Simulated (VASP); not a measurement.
# MoSeS in VASP: settings compared

The runs below take MoSeS through relaxation of cell and atoms, with PBE+D3(BJ), LDA, PBEsol.

Program: VASP 6.6.1. These are calculated values, not measurements. Logs are shortened: lines on timing, memory, paths and dates and some standing lists are left out, and cuts for length are marked.

## Step 1: The structure

The cell holds a slab with vacuum, 3 atoms: a = 3.439 Å, b = 3.439 Å, c = 21.229 Å, α = 90.00°, β = 90.00°, γ = 120.00°.

The cell was built by a generator and needn't be a form met in nature.

## Step 2: Relaxation of cell and atoms, PBE+D3(BJ), collinear spin, ferromagnetic start

The input, INCAR:

```
SYSTEM = MoSeS
PREC = Accurate ; ENCUT = 600
EDIFF = 1E-6 ; ISMEAR = 0
SIGMA = 0.03 ; LREAL = .FALSE.
LASPH = .TRUE. ; NELM = 150
ALGO = Normal ; ISIF = 3
LWAVE = .FALSE. ; LCHARG = .FALSE.
ISPIN = 2 ; MAGMOM = 1 0 0
LORBIT = 11 ; LMAXMIX = 4
GGA = PE ; IVDW = 12
IBRION = 2 ; NSW = 90
EDIFFG = -0.01 ; AMIX = 0.2
BMIX = 1E-4 ; AMIX_MAG = 0.8
BMIX_MAG = 1E-4 ; LATTICE_CONSTRAINTS = .TRUE. .TRUE. .FALSE.
KPAR = 2
```

The input, KPOINTS:

```
Automatic mesh
0
G
  12 12 1
  0 0 0
```

The input, POSCAR:

```
MoSeS
1.0
    3.4394182400      0.0000000000      0.0000000000
   -1.7197091200      2.9786235700      0.0000000000
    0.0000000000      0.0000000000     21.2290008000
Mo S Se
1 1 1
Direct
    0.0000000000      0.0000000000      0.5000000000
    0.3333333300      0.6666666700      0.5760516400
    0.3333333300      0.6666666700      0.4239483600
```

Potentials or basis: VASP PAW PBE potentials, release 64 (Mo_sv, S, Se).

Launch:

```bash
cat potpaw_PBE.64/Mo_sv/POTCAR potpaw_PBE.64/S/POTCAR potpaw_PBE.64/Se/POTCAR > POTCAR
mpirun -np 2 vasp_std > vasp.out
```

OUTCAR:

```text
SYSTEM = MoSeS
   PREC = Accurate
   ENCUT = 600
   EDIFF = 1E-6
   ISMEAR = 0
   LREAL = .FALSE.
   LASPH = .TRUE.
   NELM = 150
   ISIF = 3
   ISPIN = 2
   LORBIT = 11
   GGA = PE
   IVDW = 12
   IBRION = 2
   NSW = 90
   EDIFFG = -0.01
   AMIX = 0.2
   AMIX_MAG = 0.8
 IVDW          = 12

 ion  position               nearest neighbor table
   1  0.000  0.000  0.500-   2 2.56   3 2.56   2 2.56   3 2.56   2 2.56   3 2.56
   2  0.333  0.667  0.576-   1 2.56   1 2.56   1 2.56
   3  0.333  0.667  0.424-   1 2.56   1 2.56   1 2.56

  LATTYP: Found a hexagonal cell.
 ALAT       =     3.4394182400
 C/A-ratio  =     6.1722649933

  Lattice vectors:

 A1 = (   3.4394182400,   0.0000000000,   0.0000000000)
 A2 = (  -1.7197091200,   2.9786235700,   0.0000000000)
 A3 = (   0.0000000000,   0.0000000000,  21.2290008000)

Analysis of symmetry for initial positions (statically):
=====================================================================
 Subroutine PRICEL returns:
 Original cell was already a primitive cell.

 Routine SETGRP: Setting up the symmetry group for a
 hexagonal supercell.

 Subroutine GETGRP returns: Found  6 space group operations
 (whereof  6 operations were pure point group operations)
 out of a pool of 24 trial point group operations.

The static configuration has the point symmetry C_3v.

Analysis of symmetry for dynamics (positions and initial velocities):
=====================================================================
 Subroutine PRICEL returns:
 Original cell was already a primitive cell.

 Routine SETGRP: Setting up the symmetry group for a
 hexagonal supercell.

 Subroutine GETGRP returns: Found  6 space group operations
 (whereof  6 operations were pure point group operations)
 out of a pool of 24 trial point group operations.

The dynamic configuration has the point symmetry C_3v.

Analysis of structural, dynamic, and magnetic symmetry:
=====================================================================
 Subroutine PRICEL returns:
 Original cell was already a primitive cell.

 Routine SETGRP: Setting up the symmetry group for a
 hexagonal supercell.

 Subroutine GETGRP returns: Found  6 space group operations
 (whereof  6 operations were pure point group operations)
 out of a pool of 24 trial point group operations.

The overall configuration has the point symmetry C_3v.

 Subroutine INISYM returns: Found  6 space group operations
 (whereof  6 operations are pure point group operations),
 and found     1 'primitive' translations

----------------------------------------------------------------------------------------

                                     Primitive cell

  volume of cell :     217.4854

  direct lattice vectors                    reciprocal lattice vectors
     3.439418240  0.000000000  0.000000000     0.290746844  0.167862769  0.000000000
    -1.719709120  2.978623570  0.000000000     0.000000000  0.335725538  0.000000000
     0.000000000  0.000000000 21.229000800     0.000000000  0.000000000  0.047105373

  length of vectors
     3.439418240  3.439418240 21.229000800     0.335725538  0.335725538  0.047105373

  position of ions in fractional coordinates (direct lattice)
     0.000000000  0.000000000  0.500000000
     0.333333330  0.666666670  0.576051640
     0.333333330  0.666666670  0.423948360

  ion indices of the primitive-cell ions
   primitive index   ion index
                 1           1
                 2           2
                 3           3

----------------------------------------------------------------------------------------

 KPOINTS: Automatic mesh

Automatic generation of k-mesh.
 Grid dimensions read from file:
 generate k-points for:   12   12    1

 Generating k-lattice:

  Cartesian coordinates                     Fractional coordinates (reciprocal lattice)
     0.024228904  0.013988564  0.000000000     0.083333333 -0.000000000  0.000000000
     0.000000000  0.027977128  0.000000000     0.000000000  0.083333333  0.000000000
     0.000000000  0.000000000  0.047105373     0.000000000  0.000000000  1.000000000

  Length of vectors
     0.027977128  0.027977128  0.047105373

  Shift w.r.t. Gamma in fractional coordinates (k-lattice)
     0.000000000  0.000000000  0.000000000

 Subroutine IBZKPT returns following result:
 ===========================================

 Found     19 irreducible k-points:

 Following reciprocal coordinates:
            Coordinates               Weight
  0.000000  0.000000  0.000000      1.000000
  0.083333  0.000000  0.000000      6.000000
  0.166667  0.000000  0.000000      6.000000
  0.250000  0.000000  0.000000      6.000000
  0.333333 -0.000000  0.000000      6.000000
  0.416667  0.000000  0.000000      6.000000
[... 11 lines left out ...]
  0.333333  0.250000  0.000000     12.000000
  0.333333  0.333333  0.000000      2.000000
   k-points           NKPTS =     19   k-points in BZ     NKDIM =     19   number of bands    NBANDS=     18
   number of dos      NEDOS =    301   number of ions     NIONS =      3
   total plane-waves  NPLWV = 141120
   dimension x,y,z NGX =    28 NGY =   28 NGZ =  180
   dimension x,y,z NGXF=    56 NGYF=   56 NGZF=  360
   ions per type =               1   1   1
   NGX,Y,Z   is equivalent  to a cutoff of  13.53, 13.53, 14.10 a.u.
   NGXF,Y,Z  is equivalent  to a cutoff of  27.07, 27.07, 28.19 a.u.
 SYSTEM =  MoSeS
   PREC   = accura    normal or accurate (medium, high low for compatibility)
   ISTART =      0    job   : 0-new  1-cont  2-samecut
   ICHARG =      2    charge: 1-file 2-atom 10-const
   ISPIN  =      2    spin polarized calculation?
   LNONCOLLINEAR =      F non collinear calculations
   LSORBIT =      F    spin-orbit coupling
   LASPH  =      T    aspherical Exc in radial PAW
   ENCUT  =  600.0 eV  44.10 Ry    6.64 a.u.   6.87  6.87 42.40*2*pi/ulx,y,z
   NELM   =    150;   NELMIN=  2; NELMDL= -5     # of ELM steps
   EDIFF  = 0.1E-05   stopping-criterion for ELM
   LREAL  =      F    real-space projection
   EDIFFG = -.1E-01   stopping-criterion for IOM
   NSW    =     90    number of steps for IOM
   IBRION =      2    ionic relax: 0-MD 1-quasi-New 2-CG
   NFREE  =      1    steps in history (QN), initial steepest desc. (CG)
   ISIF   =      3    stress and relaxation
   ISYM   =      2    0-nonsym 1-usesym 2-fastsym
   POTIM  = 0.5000    time-step for ionic-motion
   TEBEG  =    0.0;   TEEND  =   0.0 temperature during run
   PSTRESS=    0.0 pullay stress
   NELECT =      26.0000    total number of electrons
   NUPDOWN=      -1.0000    fix difference up-down
   EMIN   =  10.00;   EMAX   =-10.00  energy-range for DOS
   EFERMI =   0.00;   METHOD = LEGACY
   ISMEAR =     0;   SIGMA  =   0.03  broadening in eV -4-tet -1-fermi 0-gaus
   EFERMI_NEDOS =   21; number of points for ismear=-14 and -15
   IALGO  =     38    algorithm
   IMIX   =      4    mixing-type and parameters
     AMIX     =   0.20;   BMIX     =  0.00
     AMIX_MAG =   0.80;   BMIX_MAG =  0.00
  volume/ion in A,a.u.               =      72.50       489.22
  Fermi-wavevector in a.u.,A,eV,Ry     =   0.806472  1.524011  8.849187  0.650397
  Thomas-Fermi vector in A             =   1.914911
   LORBIT       =     11    0 simple, 1 ext, 2 COOP (PROOUT), +10 PAW based schemes
   GGA     = PE    functional components
   LHFCALC =     F    Hartree Fock is set to
   AEXX    =    0.0000 exact exchange contribution
   IVDW    =    12    specifies the selected vdW correction
   LEPSILON=     F    determine dielectric tensor
   LRPA    =     F    only Hartree local field effects (RPA)
 conjugate gradient relaxation of ions
 spin polarized calculation
 Gauss-broadening in eV      SIGMA  =   0.03
  energy-cutoff  :      600.00
  volume of cell :      217.49
 maximum number of plane-waves:      7298
 NGX is ok and might be reduce to    28
   NGX = 13   NGY = 13   NGZ = 85

--------------------------------------- Ionic step        1  -------------------------------------------

 number of electron      26.0000004 magnetization      -0.0003735

 number of electron      26.0000004 magnetization       0.0000569

 Free energy of the ion-electron system (eV)
  ---------------------------------------------------
  ext. energy  EPLUGINS =         0.00000000
  ---------------------------------------------------
  free energy    TOTEN  =       -20.50867699 eV

  energy without entropy =      -20.50867699  energy(sigma->0) =      -20.50867699

------------------------ aborting loop because EDIFF is reached ----------------------------------------

 Edisp (eV)   -0.87345

 E8    (eV) :    -0.3907

  FORCE on cell =-STRESS in cart. coord.  units (eV):
  Direction    XX          YY          ZZ          XY          YZ          ZX
  --------------------------------------------------------------------------------------
  -------------------------------------------------------------------------------------
  Total      -5.88356    -5.88356    -2.87349     0.00000     0.00000    -0.00000
  in kB     -43.34315   -43.34315   -21.16847     0.00000     0.00000    -0.00000
  external pressure =      -35.95 kB  Pullay stress =        0.00 kB

 VOLUME and BASIS-vectors are now :
 -----------------------------------------------------------------------------
  energy-cutoff  :      600.00
  volume of cell :      217.49
      direct lattice vectors                 reciprocal lattice vectors
     3.439418240  0.000000000  0.000000000     0.290746844  0.167862769  0.000000000
    -1.719709120  2.978623570  0.000000000     0.000000000  0.335725538  0.000000000
     0.000000000  0.000000000 21.229000800     0.000000000  0.000000000  0.047105373
[... 302 lines left out ...]
 POSITION                                       TOTAL-FORCE (eV/Angst)
 -----------------------------------------------------------------------------------
     -0.00000      0.00000     10.67416         0.000000      0.000000      0.003716
     -0.00000      1.85817     12.20696        -0.000000     -0.000000     -0.010667
     -0.00000      1.85817      8.96237         0.000000      0.000000      0.006951
 -----------------------------------------------------------------------------------
    total drift:                                0.000013     -0.000008      0.000662

  FREE ENERGIE OF THE ION-ELECTRON SYSTEM (eV)
  ---------------------------------------------------
  free  energy   TOTEN  =       -21.8871353721 eV

  energy  without entropy=      -21.8871353721  energy(sigma->0) =      -21.88713537

--------------------------------------- Ionic step        9  -------------------------------------------

 number of electron      25.9999999 magnetization       0.0000000

 Free energy of the ion-electron system (eV)
  ---------------------------------------------------
  ext. energy  EPLUGINS =         0.00000000
  ---------------------------------------------------
  free energy    TOTEN  =       -20.88690582 eV

  energy without entropy =      -20.88690582  energy(sigma->0) =      -20.88690582

 E-fermi :  -1.8221     XC(G=0):  -3.6995

 val. band max:       -2.0085236919   @ k =   0.3333   0.3333   0.0000
 cond. band min:      -0.3386695709   @ k =   0.3333   0.3333   0.0000
 fundamental gap:      1.6698541210
 Fermi energy:        -1.8221447452

 spin component 1

 k-point     1 :       0.0000    0.0000    0.0000
  band No.  band energies     occupation
      1     -62.8078      1.00000
      2     -36.9732      1.00000
      3     -36.7556      1.00000
      4     -36.7556      1.00000
      5     -16.2924      1.00000
      6     -14.9937      1.00000
[... 10 lines left out ...]
     17       1.2107      0.00000
     18       2.8123      0.00000
[... 358 lines left out ...]
 k-point    19 :       0.3333    0.3333    0.0000
  band No.  band energies     occupation
      1     -62.7714      1.00000
      2     -37.0040      1.00000
      3     -36.9664      1.00000
      4     -36.8966      1.00000
      5     -14.1107      1.00000
      6     -13.9061      1.00000
[... 10 lines left out ...]
     17       2.7369      0.00000
     18       4.9893      0.00000
 Fermi energy:        -1.8221447452

 spin component 2

 k-point     1 :       0.0000    0.0000    0.0000
  band No.  band energies     occupation
      1     -62.8078      1.00000
      2     -36.9732      1.00000
      3     -36.7556      1.00000
      4     -36.7556      1.00000
      5     -16.2924      1.00000
      6     -14.9937      1.00000
[... 10 lines left out ...]
     17       1.2107      0.00000
     18       2.8123      0.00000
[... 402 lines left out ...]
 POSITION                                       TOTAL-FORCE (eV/Angst)
 -----------------------------------------------------------------------------------
     -0.00000      0.00000     10.67430         0.000000     -0.000000     -0.002691
     -0.00000      1.85824     12.20680        -0.000000     -0.000000     -0.006289
     -0.00000      1.85824      8.96240         0.000000      0.000000      0.008980
 -----------------------------------------------------------------------------------
    total drift:                                0.000013     -0.000008      0.000421

  FREE ENERGIE OF THE ION-ELECTRON SYSTEM (eV)
  ---------------------------------------------------
  free  energy   TOTEN  =       -21.8871352618 eV

  energy  without entropy=      -21.8871352618  energy(sigma->0) =      -21.88713526

 reached required accuracy - stopping structural energy minimisation

 total charge

# of ion       s       p       d       tot
------------------------------------------
    1        2.282   6.204   3.948  12.434
    2        1.361   2.339   0.000   3.700
    3        1.480   2.335   0.064   3.880
--------------------------------------------------
tot          5.123  10.878   4.012  20.013

 magnetization (x)

# of ion       s       p       d       tot
------------------------------------------
    1       -0.000  -0.000   0.000  -0.000
    2       -0.000   0.000   0.000   0.000
    3       -0.000  -0.000  -0.000  -0.000
--------------------------------------------------
tot         -0.000   0.000   0.000   0.000
```

Run time: 17 min. Hardware: 2 MPI ranks of Intel Xeon Platinum 8259CL at 2.50GHz (Skylake/Cascade Lake), shared host; peak memory 0.6 GiB.

What came out:

| Item | Value |
| --- | --- |
| Free energy | -21.8871 eV |
| Relaxed volume | 63.48 Å³/atom |
| Relaxed cell | a = 3.219 Å, b = 3.219 Å, c = 21.229 Å, α = 90.00°, β = 90.00°, γ = 120.00° |
| Space group after relaxing (to 0.05 Å) | P3m1 (No. 156) |
| Energy gained by relaxing | 168.3 meV/atom |
| Ionic steps | 9 |
| Largest force after relaxing | 0.009 eV/Å |
| Band gap on the k mesh | 1.67 eV, direct |
| Net moment | 0.00 μB per cell |
| Valence electrons inside the program's atomic spheres | Mo 12.43; S 3.70; Se 3.88 |
| Dispersion energy per atom | -0.333 eV |

Forces on the atoms (eV/Å):
```
Mo   0.000  0.000 -0.003
S    0.000  0.000 -0.006
Se   0.000  0.000  0.009
```

The path:
| step | energy change (eV) | largest force (eV/Å) | pressure (GPa) | volume (Å³) |
| --- | --- | --- | --- | --- |
| 1 | 0.0000 | 1.9106 | -3.60 | 217.49 |
| 2 | -0.2130 | 2.7642 | 4.80 | 178.28 |
| 3 | -0.4887 | 0.5107 | 0.29 | 193.36 |
| 4 | -0.4888 | 0.5220 | 0.38 | 192.90 |
| 5 | -0.5018 | 0.2611 | 0.09 | 191.69 |
| 6 | -0.5031 | 0.2869 | -0.05 | 191.15 |
| 7 | -0.5039 | 0.2250 | -0.02 | 189.90 |
| 8 | -0.5050 | 0.0107 | -0.03 | 190.44 |
| 9 | -0.5050 | 0.0090 | -0.02 | 190.45 |

Final structure:
```
Mo S Se
1.0
     3.21857    0.00000    0.00000
    -1.60928    2.78736    0.00000
     0.00000    0.00000   21.22900
Mo S Se
1 1 1
Direct
  0.00000 0.00000 0.50282
  0.33333 0.66667 0.57501
  0.33333 0.66667 0.42218
```

## Step 3: Relaxation of cell and atoms, PBE+D3(BJ), collinear spin, ferromagnetic start

This run uses another cell than the first one, of 63.48 Å³/atom, 0.876 times its volume.

INCAR, as its differences from that of step 2:

```diff
@@ -2,3 +2,3 @@
 PREC = Accurate ; ENCUT = 600
-EDIFF = 1E-6 ; ISMEAR = 0
+EDIFF = 1E-7 ; ISMEAR = 0
 SIGMA = 0.03 ; LREAL = .FALSE.
@@ -11,3 +11,3 @@
 IBRION = 2 ; NSW = 90
-EDIFFG = -0.01 ; AMIX = 0.2
+EDIFFG = -0.005 ; AMIX = 0.2
 BMIX = 1E-4 ; AMIX_MAG = 0.8
```

KPOINTS is that of step 2.

The input, POSCAR:

```
MoSeS                                   
1.0
    3.2185659581     -0.0000000000      0.0000000000
   -1.6092829791      2.7873598834      0.0000000000
    0.0000000000      0.0000000000     21.2290008000
  Mo              S               Se            
     1     1     1
Direct
     0.0000000000000000    0.0000000000000000    0.5028168399043149
     0.3333333300000021    0.6666666699999979    0.5750058615834384
     0.3333333300000021    0.6666666699999979    0.4221772985122467
```

Potentials or basis: VASP PAW PBE potentials, release 64 (Mo_sv, S, Se).

Launch:

```bash
cat potpaw_PBE.64/Mo_sv/POTCAR potpaw_PBE.64/S/POTCAR potpaw_PBE.64/Se/POTCAR > POTCAR
mpirun -np 2 vasp_std > vasp.out
```

It took 6.8 min on 2 MPI ranks of Intel Xeon Platinum 8259CL at 2.50GHz (Skylake/Cascade Lake), shared host; peak memory 0.58 GiB.

It converged, with:

- Free energy: -21.8851 eV
- Relaxed volume: 63.44 Å³/atom
- Relaxed cell: a = 3.217 Å, b = 3.217 Å, c = 21.229 Å, α = 90.00°, β = 90.00°, γ = 120.00°
- Space group after relaxing (to 0.05 Å): P3m1 (No. 156)
- Energy gained by relaxing: 0.0 meV/atom
- Ionic steps: 3
- Largest force after relaxing: 0.003 eV/Å
- Band gap on the k mesh: 1.67 eV, direct
- Net moment: 0.00 μB per cell
- Valence electrons inside the program's atomic spheres: Mo 12.44; S 3.70; Se 3.88
- Dispersion energy per atom: -0.334 eV

Forces in eV/Å, atoms in the order of the input:
```
Mo   0.000  0.000  0.000
S    0.000  0.000  0.003
Se   0.000  0.000 -0.003
```

Final structure:
```yaml
crystal:
  lattice:
    - [3.21736, 0.00000, 0.00000]
    - [-1.60868, 2.78631, 0.00000]
    - [0.00000, 0.00000, 21.22900]
  atoms:
    - { symbol: Mo, position: [0.00000, 0.00000, 0.50281] }
    - { symbol: S, position: [0.33333, 0.66667, 0.57500] }
    - { symbol: Se, position: [0.33333, 0.66667, 0.42219] }
```

Levels at points of the mesh, in eV from the valence-band top:
Spin up:
| k point | band 11 | band 12 | band 13 | band 14 | band 15 | band 16 |
| --- | --- | --- | --- | --- | --- | --- |
| (0.00, 0.00, 0.00) | -1.14 | -1.14 | -0.09 | 2.88 | 2.88 | 3.22 |
| (0.50, 0.00, 0.00) | -1.94 | -0.68 | -0.64 | 2.18 | 2.58 | 3.74 |
Spin down:
```tsv
k point	band 11	band 12	band 13	band 14	band 15	band 16
(0.00, 0.00, 0.00)	-1.14	-1.14	-0.09	2.88	2.88	3.22
(0.50, 0.00, 0.00)	-1.94	-0.68	-0.64	2.18	2.58	3.74
```

As with any semilocal functional, this PBE gap is likely too small.

(Part 1 of 2 ends here.)
